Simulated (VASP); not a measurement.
Write the native input for VASP 6.6.1 that does the following.

```yaml
Task: single point
Functional: PBE
Potentials_or_basis: VASP PAW PBE potentials, release 64 (Li_sv, Y_sv, P)
Cutoff: 520 eV
k_mesh: 6 × 4 × 4
Occupations: gaussian, width 0.2 eV
Spin: no spin polarisation
Dipole_correction: no
Further_INCAR_settings: ALGO = Normal; EDIFF = 1e-07; NBANDS = 28
```

The structure of LiYP lies in POSCAR:

```
LiYP
1.0
   -4.0174990804      0.0000526300     -0.0008585009
    0.0008492320     -0.0021621397     -3.8851189354
    0.0000999330     -6.9646873881      0.0039816662
Li Y P
2 2 2
Direct
    1.1666944835      0.4999438916      0.6110530851
    0.6666361779      0.4999637487      0.1111606944
    0.1667098762      0.0000550785      0.9443335446
    0.6666089893     -0.0000863263      0.4443781569
    0.6666844078      0.5000846833      0.7778727338
    1.1666660653      0.5000389242      0.2778684519
```

The cell was built by a generator and needn't be a form met in nature.

The cell isn't the ideal one: cell x2, atoms moved at random (sigma 0.1 Å) and cell strained at random (1.5 %), then relaxed without symmetry.

These files were run (other wordings do the same):

INCAR

```
  ALGO = Normal
  EDIFF = 1E-7
  ENCUT = 520
  GGA = PE
  ISIF = 2
  ISMEAR = 0
  LASPH = T
  LCHARG = F
  LREAL = F
  LWAVE = F
  NBANDS = 28
  NELM = 100
  PREC = Accurate
  SIGMA = 0.2
```

KPOINTS

```
k-points
0
Gamma
  6 4 4
```

Potentials or basis: VASP PAW PBE potentials, release 64 (Li_sv, Y_sv, P).

Run with:

```console
$ cat potpaw_PBE.64/Li_sv/POTCAR potpaw_PBE.64/Y_sv/POTCAR potpaw_PBE.64/P/POTCAR > POTCAR
$ mpirun -np 1 vasp_std > vasp.out
```

It gave:

```yaml
Largest_force: 0.003 eV/Å
Band_gap_on_the_k_mesh: none (metal or under the smearing width)
```

Caveat: the k mesh is coarse (spacing up to 0.40 Å⁻¹), so the values aren't converged.

Wall time 2.4 min on 1 thread of Intel(R) Xeon(R) Platinum 8375C CPU @ 2.90GHz (Ice Lake), on a shared host, peak memory 0.31 GiB.
